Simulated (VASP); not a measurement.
# YSi2 in VASP: further runs, part 2 of 2

VASP 6.6.1.

**3. Single point, PBEsol**

This run uses another cell than the first one, of 18.80 Å³/atom.

INCAR

```
SYSTEM = YSi2
PREC     = Accurate       ! precision mode
ENCUT    = 520            ! plane-wave cutoff, eV
EDIFF    = 1E-7           ! SCF threshold, eV
ISMEAR   = 0              ! smearing method
SIGMA    = 0.05           ! smearing width, eV
LREAL    = .False.        ! projectors in reciprocal space
LASPH    = .True.         ! aspherical terms in the spheres
NELM     = 60             ! most SCF steps
ALGO     = Normal         ! electronic algorithm
ISIF     = 2              ! what is computed and relaxed
LWAVE    = .False.        ! write WAVECAR
LCHARG   = .False.        ! write CHGCAR
GGA      = PS             ! functional
NBANDS   = 16             ! bands
```

KPOINTS

```
Automatic mesh
0
Gamma
  10 10 8
  0 0 0
```

POSCAR

```
YSi2
1.0
    4.0751285066      0.0000000000      0.0000000000
   -2.0375642533      3.5644564585      0.0000000000
    0.0000000000      0.0000000000      3.8832122667
Y Si
1 2
Direct
    0.0000000000      0.0000000000      0.0000000000
    0.3333333333      0.6666666667      0.5000000000
    0.6666666667      0.3333333333      0.5000000000
```

Potentials or basis: VASP PAW PBE potentials, release 64 (Y_sv, Si).

Command:

```
cat potpaw_PBE.64/Y_sv/POTCAR potpaw_PBE.64/Si/POTCAR > POTCAR
mpirun -np 1 vasp_std > vasp.out
```

OUTCAR:

```text
SYSTEM = YSi2
   PREC = Accurate
   ENCUT = 520
   EDIFF = 1E-7
   ISMEAR = 0
   LREAL = .False.
   LASPH = .True.
   NELM = 60
   ISIF = 2
   GGA = PS

 ion  position               nearest neighbor table
   1  0.000  0.000  0.000-   2 3.06   3 3.06   2 3.06   3 3.06   3 3.06   3 3.06   2 3.06   2 3.06
                             3 3.07   3 3.07   2 3.07   2 3.07
   2  0.333  0.667  0.500-   3 2.36   3 2.36   3 2.38   1 3.06   1 3.06   1 3.06   1 3.06   1 3.07
                             1 3.07
   3  0.667  0.333  0.500-   2 2.36   2 2.36   2 2.38   1 3.06   1 3.06   1 3.06   1 3.06   1 3.07
                             1 3.07

  LATTYP: Found a base centered orthorhombic cell.
 ALAT       =     4.0751285066
 B/A-ratio  =     1.7493713156
 C/A-ratio  =     0.9529054754

  Lattice vectors:

 A1 = (   2.0375642533,  -3.5644564585,   0.0000000000)
 A2 = (   2.0375642533,   3.5644564585,   0.0000000000)
 A3 = (   0.0000000000,   0.0000000000,   3.8832122667)

Analysis of symmetry for initial positions (statically):
=====================================================================
 Subroutine PRICEL returns:
 Original cell was already a primitive cell.

 Routine SETGRP: Setting up the symmetry group for a
 base centered orthorhombic supercell.

 Subroutine GETGRP returns: Found  8 space group operations
 (whereof  8 operations were pure point group operations)
 out of a pool of  8 trial point group operations.

The static configuration has the point symmetry D_2h.

Analysis of symmetry for dynamics (positions and initial velocities):
=====================================================================
 Subroutine PRICEL returns:
 Original cell was already a primitive cell.

 Routine SETGRP: Setting up the symmetry group for a
 base centered orthorhombic supercell.

 Subroutine GETGRP returns: Found  8 space group operations
 (whereof  8 operations were pure point group operations)
 out of a pool of  8 trial point group operations.

The dynamic configuration has the point symmetry D_2h.

 Subroutine INISYM returns: Found  8 space group operations
 (whereof  8 operations are pure point group operations),
 and found     1 'primitive' translations
[... 120 lines left out ...]
  Thomas-Fermi vector in A             =   2.275775
   LORBIT       =      0    0 simple, 1 ext, 2 COOP (PROOUT), +10 PAW based schemes
   GGA     = PS    functional components
   LHFCALC =     F    Hartree Fock is set to
   AEXX    =    0.0000 exact exchange contribution
   IVDW    =     0    specifies the selected vdW correction
   LEPSILON=     F    determine dielectric tensor
   LRPA    =     F    only Hartree local field effects (RPA)
 non-spin polarized calculation
 Gauss-broadening in eV      SIGMA  =   0.05
  energy-cutoff  :      520.00
  volume of cell :       56.41
 maximum number of plane-waves:      1540
   NGX = 15   NGY = 15   NGZ = 15

 number of electron      18.9999999 magnetization

 Free energy of the ion-electron system (eV)
  ---------------------------------------------------
  ext. energy  EPLUGINS =         0.00000000
  ---------------------------------------------------
  free energy    TOTEN  =       -20.16332797 eV

  energy without entropy =      -20.16079540  energy(sigma->0) =      -20.16206168

 E-fermi :   7.0889     XC(G=0): -10.7294

 val. band max:        7.0766424971   @ k =  -0.2000   0.1000   0.3750
 cond. band min:       7.0945381236   @ k =  -0.2000   0.1000   0.0000
 fundamental gap:      0.0178956265
 Fermi energy:         7.0888513260

 k-point     1 :       0.0000    0.0000    0.0000
  band No.  band energies     occupation
      1     -35.3856      2.00000
      2     -15.4227      2.00000
      3     -15.4127      2.00000
      4     -15.4013      2.00000
      5      -4.9875      2.00000
      6       3.5743      2.00000
[... 433 lines left out ...]
      3     -15.4517      2.00000
      4     -15.3813      2.00000
      5      -3.4856      2.00000
      6      -0.3782      2.00000
[... 8 lines left out ...]
     15      11.6184      0.00000
     16      12.2775      0.00000

 [... further k-points ...]

------------------------ aborting loop because EDIFF is reached ----------------------------------------

  FORCE on cell =-STRESS in cart. coord.  units (eV):
  Direction    XX          YY          ZZ          XY          YZ          ZX
  --------------------------------------------------------------------------------------
  -------------------------------------------------------------------------------------
  Total       -0.3861869     -0.4504996     -0.1799863     -0.0000000      0.0000000      0.0000000
  in kB      -10.9693884    -12.7961465     -5.1123932     -0.0000000      0.0000000      0.0000000
  external PRESSURE =      -9.6259760 kB  Pullay stress =       0.0000000 kB

 VOLUME and BASIS-vectors are now :
 -----------------------------------------------------------------------------
  energy-cutoff  :      520.00
  volume of cell :       56.41
      direct lattice vectors                 reciprocal lattice vectors
     4.075128507  0.000000000  0.000000000     0.245391035  0.140273841  0.000000000
    -2.037564253  3.564456459  0.000000000     0.000000000  0.280547683  0.000000000
     0.000000000  0.000000000  3.883212267     0.000000000  0.000000000  0.257518758

 POSITION                                       TOTAL-FORCE (eV/Angst)
 -----------------------------------------------------------------------------------
      0.00000      0.00000      0.00000        -0.000000      0.000000      0.000000
     -0.00000      2.37630      1.94161        -0.000000      0.055900      0.000000
      2.03756      1.18815      1.94161         0.000000     -0.055900      0.000000
 -----------------------------------------------------------------------------------
    total drift:                                0.000000     -0.000000      0.000000

  FREE ENERGIE OF THE ION-ELECTRON SYSTEM (eV)
  ---------------------------------------------------
  free  energy   TOTEN  =       -20.1633279695 eV

  energy  without entropy=      -20.1607953989  energy(sigma->0) =      -20.16206168
```

stdout:

```text
POSCAR found type information on POSCAR Y Si
 POSCAR found :  2 types and       3 ions
 scaLAPACK will be used
 -----------------------------------------------------------------------------
|                                                                             |
|                                                                             |
|     You enforced a specific xc type in the INCAR file but a different       |
|     I HOPE YOU KNOW WHAT YOU ARE DOING!                                     |
|                                                                             |
 -----------------------------------------------------------------------------

 LDA part: xc-table for (Slater+PW92), standard interpolation
 POSCAR, INCAR and KPOINTS ok, starting setup
 FFT: planning ... GRIDC
 FFT: planning ... GRID_SOFT
 FFT: planning ... GRID
 WAVECAR not read
 entering main loop
```

It took 60 s on 1 thread of Intel Xeon 6975P-C (Granite Rapids), shared host; peak memory 0.3 GiB.

What came out:

* Free energy: -20.1633 eV
* Pressure: -1.0 GPa
* Largest force: 0.056 eV/Å
* Band gap on the k mesh: zero (an odd number of electrons rules out a gap without spin polarisation)

Forces in eV/Å, atoms in the order of the input:
```
Y    0.000  0.000  0.000
Si   0.000  0.056  0.000
Si   0.000 -0.056  0.000
```

Stress tensor (GPa, compression positive):
```
-1.10  0.00  0.00
 0.00 -1.28  0.00
 0.00  0.00 -0.51
```

Levels at points of the mesh, in eV from the Fermi level:
| k point | band 6 | band 7 | band 8 | band 9 | band 10 | band 11 | band 12 | band 13 |
| --- | --- | --- | --- | --- | --- | --- | --- | --- |
| (0.00, 0.00, 0.00) | -3.51 | -3.47 | -1.91 | -1.38 | -1.37 | 0.98 | 1.09 | 2.61 |
| (0.50, 0.00, 0.00) | -8.75 | -3.92 | -2.72 | -2.19 | 1.15 | 1.65 | 2.76 | 2.86 |
| (0.00, 0.50, 0.00) | -8.72 | -3.85 | -2.65 | -2.21 | 1.19 | 1.70 | 2.75 | 2.84 |
| (0.00, 0.00, 0.50) | -6.06 | -2.49 | -2.47 | -1.28 | -1.22 | -0.19 | 0.48 | 0.56 |
| (0.50, 0.00, 0.50) | -7.62 | -4.54 | -3.42 | -3.24 | -0.31 | 3.48 | 3.60 | 4.00 |
| (0.00, 0.50, 0.50) | -7.57 | -4.47 | -3.40 | -3.30 | -0.22 | 3.51 | 3.54 | 4.09 |

Caveat: the PAW data sets were made with another functional, which shifts forces and pressure a little; an odd number of electrons without spin polarisation forces a metal; a magnetic or distorted state may lie lower.
